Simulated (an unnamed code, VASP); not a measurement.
# Si11B2O25 (boron-doped silica glass) in two plane-wave programs

Aim: how closely do two programs agree when they are given the same cell, functional and k mesh? Of the first pair: The structure shown is the start of the unnamed-code relaxation below; VASP solves that cell, so the two are compared at the walk's first step.

Method: plane waves, with VASP 6.6.1 beside it; PBE, in the unnamed code.

## 1. The structure

The cell holds 38 atoms: 11 Si, 2 B and 25 O. Its edges and angles: a = 8.294 Å, b = 8.294 Å, c = 8.294 Å, α = 90.0°, β = 90.0°, γ = 90.0°. As first built, before any earlier steps moved the atoms or strained the cell (in the runner's words): kind boron-doped silica glass; units_of_the_quenched_model {'SiO2': 11, 'B2O3': 1}; melt_K 3000; rate_K_ps 10; atoms 38.

## 2. The unnamed code: relaxation, PBE

The unnamed code runs on its PAW soft_1 files.

The two programs are compared at the cell with which this relaxation starts, whose forces are those of its first step.

File input.yaml:

```yaml
crystal:
  lattice:
    - [8.2938, 0.0, 0.0]
    - [0.0, 8.2938, 0.0]
    - [0.0, 0.0, 8.2938]
  atoms:
    - { symbol: Si, position: [0.017778, 0.035387, 0.635533] }
    - { symbol: Si, position: [0.935328, 0.026561, 0.257002] }
    - { symbol: Si, position: [0.800675, 0.479113, 0.768929] }
    - { symbol: Si, position: [0.489972, 0.651, 0.874254] }
    - { symbol: Si, position: [0.284158, 0.459911, 0.097295] }
    - { symbol: Si, position: [0.207363, 0.350852, 0.736647] }
    - { symbol: Si, position: [0.775271, 0.462384, 0.405287] }
    - { symbol: Si, position: [0.189686, 0.682468, 0.627429] }
    - { symbol: Si, position: [0.719375, 0.84929, 0.712177] }
    - { symbol: Si, position: [0.057386, 0.673846, 0.288584] }
    - { symbol: Si, position: [0.443197, 0.328633, 0.420789] }
    - { symbol: B, position: [0.882099, 0.312727, 0.087349] }
    - { symbol: B, position: [0.627271, 0.010316, 0.417278] }
    - { symbol: O, position: [0.809107, 0.371613, 0.22925] }
    - { symbol: O, position: [0.890046, 0.620807, 0.380158] }
    - { symbol: O, position: [0.57925, 0.472546, 0.415698] }
    - { symbol: O, position: [0.814364, 0.39034, 0.589315] }
    - { symbol: O, position: [0.606356, 0.498917, 0.822301] }
    - { symbol: O, position: [0.268693, 0.36758, 0.92328] }
    - { symbol: O, position: [0.84504, 0.999265, 0.722891] }
    - { symbol: O, position: [0.336807, 0.345698, 0.585894] }
    - { symbol: O, position: [0.871047, 0.388788, 0.936325] }
    - { symbol: O, position: [0.107102, 0.185024, 0.719803] }
    - { symbol: O, position: [0.53551, 0.151674, 0.425846] }
    - { symbol: O, position: [0.741725, 0.996827, 0.293928] }
    - { symbol: O, position: [0.957291, 0.163313, 0.11558] }
    - { symbol: O, position: [0.19532, 0.663356, 0.430632] }
    - { symbol: O, position: [0.343038, 0.35191, 0.251227] }
    - { symbol: O, position: [0.995991, 0.075836, 0.441468] }
    - { symbol: O, position: [0.356584, 0.673693, 0.731288] }
    - { symbol: O, position: [0.627349, 0.895142, 0.541082] }
    - { symbol: O, position: [0.112897, 0.543762, 0.151582] }
    - { symbol: O, position: [0.594995, 0.818117, 0.862073] }
    - { symbol: O, position: [0.407659, 0.607815, 0.04729] }
    - { symbol: O, position: [0.103357, 0.516749, 0.698746] }
    - { symbol: O, position: [0.819591, 0.676532, 0.719856] }
    - { symbol: O, position: [0.027052, 0.85565, 0.220976] }
    - { symbol: O, position: [0.112866, 0.862468, 0.649492] }
  symmetry: { detect: false }
kpoints:
  mp_grid: { grid: [2, 2, 2] }
scf:
  occupations: { method: fermi_dirac, width: 0.05 }
hamiltonian:
  xc: pbe
  pseudopotentials: { kind: paw, paw: { folder: soft_1 } }
output:
  forces: true
  stress: true
relax:
  f_tol: 0.04
  max_steps: 100
  escape_saddle: false
  cell: { stress_tol: 0.4, fix: [] }
```

Run with:

```console
> dft run input.yaml --threads 5 --pin off --max-ram 12800MiB --backend cpu --events-out ev --progress --plain --runs-dir out
```

Numbers of over 12 decimals in the logs are rounded to 6 here.

The log of the run:

```text
Engine: dft, x86_64-unknown-linux-gnu
Pseudopotentials: kind: paw
Pseudopotential: Si, paw, valence charge 4, recommended cutoff 420 eV (normal), soft_1/Si.paw
Pseudopotential: B, paw, valence charge 3, recommended cutoff 420 eV (normal), soft_1/B.paw
Pseudopotential: O, paw, valence charge 6, recommended cutoff 420 eV (normal), soft_1/O.paw
Functional definition: PBE
  parameter kappa = 0.804
  parameter beta = 0.066725
  exchange = pbe_x(kappa = kappa, mu = beta*pi^2/3)
  correlation = pbe_c(beta = beta)
Crystal: 38 atoms, lattice volume = 570.507 Å³
Basis set: ecut = 420 eV, 11075 PW (Γ), exchange–correlation on 120×120×120 points (8 copies of the dense FFT grid, shifted against one another)
Bands: 138, of which v1, the nominal top of the filled ones, is band 100 counted from 1 (99 counted from 0)
Symmetry: 1 space group operations
k-points: 8
Non-local potential: Si, projectors of the file, l = 0: 2, l = 1: 2, l = 2: 1
Non-local potential: B, projectors of the file, l = 0: 2, l = 1: 2, l = 2: 1
Non-local potential: O, projectors of the file, l = 0: 2, l = 1: 2, l = 2: 1
PAW form: soft (Blöchl's): semilocal exchange-correlation on the pseudo side does not see the compensation charge
PAW one-centre angular grid: Si, 110 points (default); XC on 64 Gauss nodes
PAW one-centre angular grid: B, 110 points (default); XC on 64 Gauss nodes
PAW one-centre angular grid: O, 110 points (default); XC on 64 Gauss nodes
Initial density: superposition of atomic densities (chi_scale 0.1, normalization cell, long waves kept (reshape's long-wave potential 0.05 eV rms))
Initial wavefunctions: pseudopotential atomic-orbital guess
Functional: x = pbe(κ = 0.804, μ = 0.219515), c = pbe(β = 0.066725)
SCF iter   1: F=—  HF=-21548.624011 eV  |F-HF|=—  |Δ(HF+E_count)|=         —  Δρ=1.18e-1  dr2=7.31e1  ethr=3.10e-3  ⟨swp⟩=6.0  Hψ=4943  notcnv=0  defer=100
preconditioner: auto → Resta (q_TF=auto, 2.291 Å⁻¹)  ε∞=2.6  [insulator: Δε(μ)=6.442 eV  Ē_g=17.366 eV  σ=0.050 eV  W_gap=1.00  n_scr=122 (ndim 8)  ℏωp=22.0 eV  f_vac=0.188  D(μ)=0.00/eV (n_scr^D=0)  ε∞_Penn≈2.6]
SCF iter   2: F=—  HF=-21528.787128 eV  |F-HF|=—  |Δ(HF+E_count)|=    1.98e1  Δρ=4.12e-2  dr2=4.18e0  ethr=3.10e-3  ⟨swp⟩=3.1  Hψ=2723  notcnv=0  defer=258
SCF iter   3: F=—  HF=-21528.342867 eV  |F-HF|=—  |Δ(HF+E_count)|=   4.44e-1  Δρ=1.96e-2  dr2=1.32e0  ethr=2.09e-3  ⟨swp⟩=2.0  Hψ=1265  notcnv=0  defer=258
SCF iter   4: F=—  HF=-21528.338901 eV  |F-HF|=—  |Δ(HF+E_count)|=   3.97e-3  Δρ=2.91e-3  dr2=4.13e-2  ethr=6.62e-4  ⟨swp⟩=3.8  Hψ=1650  notcnv=0  defer=258
SCF iter   5: F=—  HF=-21528.342844 eV  |F-HF|=—  |Δ(HF+E_count)|=   3.94e-3  Δρ=1.42e-3  dr2=1.01e-2  ethr=2.06e-5  ⟨swp⟩=2.0  Hψ=1731  notcnv=0  defer=258
SCF iter   6: F=—  HF=-21528.344822 eV  |F-HF|=—  |Δ(HF+E_count)|=   1.98e-3  Δρ=4.10e-4  dr2=1.57e-3  ethr=5.03e-6  ⟨swp⟩=2.0  Hψ=1563  notcnv=0  defer=258
SCF iter   7: F=—  HF=-21528.345056 eV  |F-HF|=—  |Δ(HF+E_count)|=   2.34e-4  Δρ=1.75e-4  dr2=2.13e-4  ethr=7.86e-7  ⟨swp⟩=2.0  Hψ=1463  notcnv=0  defer=258
SCF iter   8: F=—  HF=-21528.344993 eV  |F-HF|=—  |Δ(HF+E_count)|=   6.34e-5  Δρ=9.04e-5  dr2=4.10e-5  ethr=1.06e-7  ⟨swp⟩=2.0  Hψ=1568  notcnv=0  defer=258
SCF iter   9: F=—  HF=-21528.344566 eV  |F-HF|=—  |Δ(HF+E_count)|=   4.27e-4  Δρ=1.86e-5  dr2=1.98e-6  ethr=2.05e-8  ⟨swp⟩=2.0  Hψ=1727  notcnv=0  defer=258
SCF iter  10: F=—  HF=-21528.344564 eV  |F-HF|=—  |Δ(HF+E_count)|=   1.63e-6  Δρ=9.07e-6  dr2=4.26e-7  ethr=9.88e-10  ⟨swp⟩=2.0  Hψ=1632  notcnv=0  defer=258
SCF iter  11: F=—  HF=-21528.344564 eV  |F-HF|=—  |Δ(HF+E_count)|=   2.16e-7  Δρ=5.08e-6  dr2=1.24e-7  ethr=5.00e-11  ⟨swp⟩=5.0  Hψ=4100  notcnv=0
SCF iter  12: F=-21528.344564 eV  HF=-21528.344564 eV  |F-HF|=3.93e-9  |Δ(HF+E_count)|=   5.53e-8  Δρ=1.08e-6  dr2=9.76e-9  ethr=5.00e-11  ⟨swp⟩=4.0  Hψ=3336  notcnv=0
SCF 1 converged in 12 iterations: F = -21528.344564 eV  dr2 = 9.76e-9
  greatest PAW one-centre occupation: 0.861 electrons in one spin orbital (limit 2), on the O atom at site 32 (counted from 0), in its partial waves of l = 0
relax step   1: F+E_penalty+E_count = -21528.34456401 eV  Δ(F+E_penalty+E_count) = +0.000e0 eV  max|allowed force component| = 2.006e0 eV/Å  Δτ_max = 0.0000 Å  P = -3.931 GPa  Ω = 570.507 Å³  (12 SCF iters, dr2 threshold 1.00e-7 eV, accepted)
[...]
relax step  12: F+E_penalty+E_count = -21531.16191116 eV  Δ(F+E_penalty+E_count) = -3.655e-3 eV  max|allowed force component| = 1.019e-2 eV/Å  Δτ_max = 0.0138 Å  P = -0.004 GPa  Ω = 546.351 Å³  energy of the carried Pulay correction = -8.619e-4 eV  (6 SCF iters, dr2 threshold 1.42e-7 eV, accepted)
[...]
relax step  13: F+E_penalty+E_count = -21531.16324498 eV  Δ(F+E_penalty+E_count) = -1.334e-3 eV  max|allowed force component| = 1.012e-2 eV/Å  Δτ_max = 0.0000 Å  P = +0.001 GPa  Ω = 546.351 Å³  stress off target by 3.09e-2 GPa  SCF on the basis re-selected at this cell (its energy is not comparable with the rows above)  (4 SCF iters)
basis re-selected at this cell: Δ(F+E_penalty+E_count) = -1.334e-3 eV, ΔP = +0.005 GPa vs the last step (what re-selecting the basis moved, of the pressure what is left beyond the Pulay correction that the steps carried, after the strain that the cell walked since its last selection, with what the two solves' SCF thresholds leave and, on support functions, any second-order correction that the steps lacked; it is no m [...]
SCF converged after 4 iterations
Free energy (F): -21531.163245 eV
Harris-Foulkes:  -21531.163245 eV  (|F-HF|=8.88e-10)
Internal energy: -21531.163245 eV  (E = F + TS)
E sigma→0 (E₀):  -21531.163245 eV
Fermi energy:    3.929187 eV
--- Per-component energies (eV) ---
  E_band       = -1170.016523
  E_kinetic    = 4870.596797
  E_local      = -15757.699389  (includes V_loc(G=0)·N_el)
  E_nonlocal   = 1563.876772
  E_hartree    = 6095.476072
  E_xc         = -2485.186687
  E_vxc        = -2898.274354  (∫ρ·V_xc dr)
  E_paw        = -9877.775673  (= ΣΔE_a)
  E_vpaw       = -1139.487071  (= ΣTr[D̂ρ^β])
  E_aug_tail   = 0.020593  (compensation charges beyond the density's cutoff)
  E_ewald      = -5940.471729
  E_smearing   = -0.000000  (= −TS)
  E_closure    = -0.000000  (closes the sum)
  Σ components = -21531.163245   (vs F -21531.163245, Δ=0.00e0)
--- Forces (eV/Å), atoms counted from 1 ---
  atom   1  Si     0.01012533     0.00375160     0.00288434
  atom   2  Si    -0.00029646     0.00186694     0.00146498
  atom   3  Si    -0.00376685    -0.00210372    -0.00452585
  atom   4  Si     0.00016059     0.00089523    -0.00520157
  atom   5  Si     0.00181542     0.00222473     0.00513813
  atom   6  Si    -0.00621119    -0.00467392    -0.00076451
  atom   7  Si     0.00000110     0.00014537     0.00277377
  atom   8  Si     0.00493690     0.00727643    -0.00268849
  atom   9  Si     0.00173355    -0.00349705     0.00017970
  atom  10  Si     0.00132385     0.00237571     0.00214049
  atom  11  Si    -0.00256788     0.00158768     0.00425146
  atom  12  B     -0.00162502    -0.00863131     0.00467247
  atom  13  B      0.00331248     0.00517419    -0.00057616
  atom  14  O      0.00061018     0.00406080     0.00117993
  atom  15  O      0.00273116    -0.00182460    -0.00322141
  atom  16  O      0.00208709    -0.00167854    -0.00297823
  atom  17  O      0.00167187     0.00026121    -0.00179901
  atom  18  O      0.00243388     0.00030576     0.00245854
  atom  19  O      0.00068551    -0.00085108     0.00140027
  atom  20  O     -0.00429567    -0.00017308     0.00212906
  atom  21  O     -0.00067028     0.00078719    -0.00266503
  atom  22  O      0.00007001     0.00310018     0.00274360
  atom  23  O      0.00334162     0.00316603     0.00133596
  atom  24  O     -0.00163449     0.00089008    -0.00387190
[...]
atom  31  O     -0.00281880    -0.00495365     0.00342712
  atom  32  O     -0.00240401    -0.00006496    -0.00110866
  atom  33  O     -0.00068859     0.00115193    -0.00080793
  atom  34  O      0.00118300     0.00133447    -0.00228077
  atom  35  O     -0.00221176    -0.00330146     0.00167363
  atom  36  O      0.00092147     0.00283633     0.00298512
  atom  37  O      0.00174610    -0.00332999    -0.00054332
  atom  38  O     -0.00277097     0.00082829    -0.00339153
  max |Σ_I F_I| component: 3.70e-5 eV/Å
--- Stress (GPa, compression-positive) ---
        0.027443       0.007390       0.007028
        0.007393      -0.006908       0.011871
        0.007017       0.011877      -0.017158
  P = ⅓ Tr σ = 0.0011 GPa (0.011 kbar)
--- Relaxed structure (11 steps of the walk, 11 accepted, 2 SCFs on fresh bases) ---
  F+E_penalty+E_count = -21531.16324498 eV   max|allowed force component| = 1.012e-2 eV/Å   (the final SCF, on the basis selected at the relaxed cell)
  cell:  # Å, volume = 546.3509 Å³
    - [8.804003, 0.051426, 0.103931]
    - [0.051426, 8.134652, 0.276278]
    - [0.103931, 0.276278, 7.639586]
  atoms:
    - { symbol: Si, position: [0.017819, 0.022995, 0.653558] }
    - { symbol: Si, position: [0.928474, 0.014630, 0.246519] }
    - { symbol: Si, position: [0.773811, 0.491585, 0.784279] }
    - { symbol: Si, position: [0.480863, 0.664172, 0.854495] }
    - { symbol: Si, position: [0.273954, 0.462658, 0.095140] }
    - { symbol: Si, position: [0.215251, 0.336682, 0.736606] }
    - { symbol: Si, position: [0.771808, 0.459885, 0.407987] }
    - { symbol: Si, position: [0.197221, 0.694733, 0.626433] }
    - { symbol: Si, position: [0.730176, 0.857533, 0.729772] }
    - { symbol: Si, position: [0.041512, 0.675754, 0.274485] }
    - { symbol: Si, position: [0.460419, 0.325927, 0.421791] }
    - { symbol: B, position: [0.883304, 0.305598, 0.099334] }
    - { symbol: B, position: [0.645902, 0.020134, 0.403416] }
    - { symbol: O, position: [0.819915, 0.336164, 0.259934] }
    - { symbol: O, position: [0.875601, 0.623088, 0.363166] }
    - { symbol: O, position: [0.585846, 0.475776, 0.404517] }
    - { symbol: O, position: [0.807340, 0.388888, 0.609684] }
    - { symbol: O, position: [0.591165, 0.502735, 0.829560] }
    - { symbol: O, position: [0.266173, 0.334909, 0.940681] }
    - { symbol: O, position: [0.852654, 1.001643, 0.759422] }
    - { symbol: O, position: [0.364530, 0.322736, 0.607186] }
    - { symbol: O, position: [0.859610, 0.402699, 0.949599] }
    - { symbol: O, position: [0.103085, 0.184620, 0.711200] }
    - { symbol: O, position: [0.542800, 0.147653, 0.405107] }
    - { symbol: O, position: [0.742755, 1.002976, 0.261389] }
    - { symbol: O, position: [0.969011, 0.163409, 0.096767] }
    - { symbol: O, position: [0.174824, 0.703290, 0.414718] }
    - { symbol: O, position: [0.341894, 0.359224, 0.264135] }
    - { symbol: O, position: [0.993874, 0.041751, 0.441241] }
    - { symbol: O, position: [0.375019, 0.695715, 0.682112] }
    - { symbol: O, position: [0.651838, 0.904197, 0.542305] }
    - { symbol: O, position: [0.104856, 0.535374, 0.147431] }
    - { symbol: O, position: [0.588372, 0.826238, 0.872663] }
    - { symbol: O, position: [0.376871, 0.623758, 0.031096] }
    - { symbol: O, position: [0.127627, 0.515193, 0.698178] }
    - { symbol: O, position: [0.826290, 0.682632, 0.736619] }
    - { symbol: O, position: [0.00817837, 0.852230, 0.167928] }
    - { symbol: O, position: [0.117951, 0.856725, 0.704079] }
```

Run time: 1.9 min. Hardware: 5 threads of Intel Xeon at 2.30GHz, shared host; peak memory 2.2 GiB.

## 3. VASP: single point, PBE, start cell, pair 1

The same cell, functional, mesh and smearing now go to VASP, with its own data sets.

Lines of VASP's logs that name or quote its potential files are left out.

File INCAR:

```
SYSTEM = Si11B2O25
PREC = Accurate
ENCUT = 520
EDIFF = 1E-06
NELM = 120
ISMEAR = -1
SIGMA = 0.05
LREAL = Auto
ALGO = Normal
GGA = PE
NBANDS = 128
LORBIT = 11
LWAVE = .FALSE.
LCHARG = .FALSE.
ISIF = 2
LASPH = .TRUE.
GGA_COMPAT = .FALSE.
EFERMI = MIDGAP
KPAR = 4
```

File POSCAR:

```
Si11B2O25
1.0
    8.2938000000      0.0000000000      0.0000000000
    0.0000000000      8.2938000000      0.0000000000
    0.0000000000      0.0000000000      8.2938000000
Si B O
11 2 25
Direct
    0.0177779787      0.0353870361      0.6355330488
    0.9353279558      0.0265610456      0.2570019774
    0.8006749620      0.4791129518      0.7689289590
    0.4899720273      0.6510000241      0.8742540211
    0.2841580458      0.4599110179      0.0972949673
    0.2073629699      0.3508519617      0.7366470134
    0.7752710458      0.4623839495      0.4052869613
    0.1896860305      0.6824679881      0.6274290434
    0.7193749548      0.8492899515      0.7121770479
    0.0573859992      0.6738460054      0.2885840025
    0.4431969664      0.3286329547      0.4207890231
    0.8820990378      0.3127269768      0.0873489836
    0.6272709735      0.0103160192      0.4172779667
    0.8091070438      0.3716130121      0.2292500422
    0.8900460585      0.6208069884      0.3801579493
    0.5792500422      0.4725459982      0.4156979913
    0.8143639827      0.3903400130      0.5893150305
    0.6063559526      0.4989170224      0.8223009959
    0.2686929996      0.3675799995      0.9232800405
    0.8450400299      0.9992649931      0.7228909547
    0.3368070125      0.3456979913      0.5858940413
    0.8710470472      0.3887880103      0.9363249656
    0.1071020521      0.1850239938      0.7198029854
    0.5355100195      0.1516740216      0.4258460537
    0.7417250235      0.9968270274      0.2939279944
    0.9572909884      0.1633129567      0.1155799513
    0.1953199981      0.6633560009      0.4306320384
    0.3430380525      0.3519099809      0.2512269406
    0.9959909812      0.0758360462      0.4414679640
    0.3565839543      0.6736929996      0.7312879500
    0.6273489836      0.8951420338      0.5410820131
    0.1128969833      0.5437619668      0.1515820251
    0.5949950565      0.8181170272      0.8620729943
    0.4076589742      0.6078149943      0.0472900239
    0.1033569654      0.5167490173      0.6987460513
    0.8195910198      0.6765319877      0.7198560370
    0.0270520148      0.8556500036      0.2209760303
    0.1128659963      0.8624679881      0.6494920302
```

File KPOINTS:

```
Automatic mesh
0
Gamma
2 2 2
0 0 0
```

PAW data sets: Si, B and O (PBE family, release 64).

Run with:

```console
> mpirun -np 4 vasp_std
```

The log of the run:

```text
[banner, memory and clock lines left out]
running    4 mpi-ranks, on    1 nodes
[...]
LDA part: xc-table for (Slater+PW92), standard interpolation
 POSCAR, INCAR and KPOINTS ok, starting setup
[...]
entering main loop
       N       E                     dE             d eps       ncg     rms          rms(c)
DAV:   1     0.139629595797E+04    0.13963E+04   -0.10262E+05  2096   0.142E+03
DAV:   2    -0.205770694846E+03   -0.16021E+04   -0.15643E+04  2512   0.336E+02
DAV:   3    -0.332237333498E+03   -0.12647E+03   -0.12576E+03  2424   0.101E+02
DAV:   4    -0.334560945599E+03   -0.23236E+01   -0.23147E+01  2528   0.146E+01
[...]
DAV:  15    -0.295849778466E+03    0.27222E-04   -0.40686E-05  2208   0.273E-02    0.935E-03
DAV:  16    -0.295849770765E+03    0.77015E-05   -0.12992E-05  2344   0.143E-02    0.707E-03
DAV:  17    -0.295849770201E+03    0.56313E-06   -0.48123E-06  2264   0.987E-03
   1 F= -.29584977E+03 E0= -.29584977E+03  d E =-.777149E-21
```

From OUTCAR (step 3):

```text
  Total        3.8292548    -14.1890516    -30.8352046      7.9799278     12.6749630      2.0124500
  in kB       10.7538549    -39.8477015    -86.5957826     22.4103619     35.5956236      5.6516466
  external PRESSURE =     -38.5632098 kB  Pullay stress =       0.0000000 kB

 POSITION                                       TOTAL-FORCE (eV/Angst)
 -----------------------------------------------------------------------------------
      0.14745      0.29349      5.27098        -0.168013     -0.929657     -1.144983
      7.75742      0.22029      2.13152        -1.132585     -0.204869      1.959818
      6.64064      3.97367      6.37734        -1.672705      1.502306      0.042362
      4.06373      5.39926      7.25089         0.405910     -0.710208     -0.949161
      2.35675      3.81441      0.80694         0.450635      0.628037     -0.235873
      1.71983      2.90990      6.10960         0.344127      0.110972     -0.585510
      6.42994      3.83492      3.36137         0.283847     -0.224568     -0.608368
      1.57322      5.66025      5.20377         0.223861      0.755091      0.205970
      5.96635      7.04384      5.90665         0.283695     -0.742108     -0.612808
      0.47595      5.58874      2.39346        -0.321450     -0.099187      0.953188
      3.67579      2.72562      3.48994         0.756598     -0.481768      0.167414
      7.31595      2.59370      0.72446        -0.794866      0.173990      1.028909
      5.20246      0.08556      3.46082         1.163395      0.676114      0.383248
      6.71057      3.08208      1.90135         0.065375     -0.064447     -0.302749
[...]
-----------------------------------------------------------------------------------
    total drift:                               -0.015534      0.005621     -0.010007

  FREE ENERGIE OF THE ION-ELECTRON SYSTEM (eV)
  ---------------------------------------------------
  free  energy   TOTEN  =      -295.8497702014 eV

  energy  without entropy=     -295.8497702014  energy(sigma->0) =     -295.84977020

[... 3 further parts left out ...]
[key lines of the parts left out:]
E-fermi :   2.2326
```

The run ends at a pressure of -3.86 GPa, with forces up to 2.3 eV/Å.

## 4. Differences

Known differences besides the potentials themselves: the cutoff is 420 eV in the unnamed code and 520 eV in VASP (PREC = Accurate, projectors in real space). Total energies have different zeros and are not compared.

Forces on 8 of the 38 atoms, those with the largest forces and the largest differences (eV/Å; atoms numbered as in POSCAR):

```
atom         unnamed x, y, z            VASP x, y, z
 Si1  -0.195, -0.962, -1.176  -0.168, -0.930, -1.145
 Si2   -1.158, -0.199, 2.006   -1.133, -0.205, 1.960
 Si3    -1.736, 1.552, 0.008    -1.673, 1.502, 0.042
 Si4   0.433, -0.723, -0.961   0.406, -0.710, -0.949
 Si6    0.330, 0.162, -0.605    0.344, 0.111, -0.586
Si10   -0.322, -0.121, 0.985   -0.321, -0.099, 0.953
 B12    -0.807, 0.151, 1.070    -0.795, 0.174, 1.029
 B13     1.218, 0.685, 0.406     1.163, 0.676, 0.383
```

The forces differ by 20 meV/Å r.m.s., which is 3.6 % of the r.m.s. force of 0.548 eV/Å (both taken over all components).

(Continued in part 2 of 2.)

[Lines on the potential files, build, host, timing and source positions are cut from VASP's logs without a mark.]

[Logs are printed without paths, hosts, clocks, repeated set-up lines and the standing remarks that a program may print on its own settings, such as how far it seeks lower states.]

[Hosts, paths, dates, database ids (printed as entryN), source tags and the programs' standing remarks are cut or masked in the printed files.]

[VASP runs that did not converge can be left out without a line of their own.]
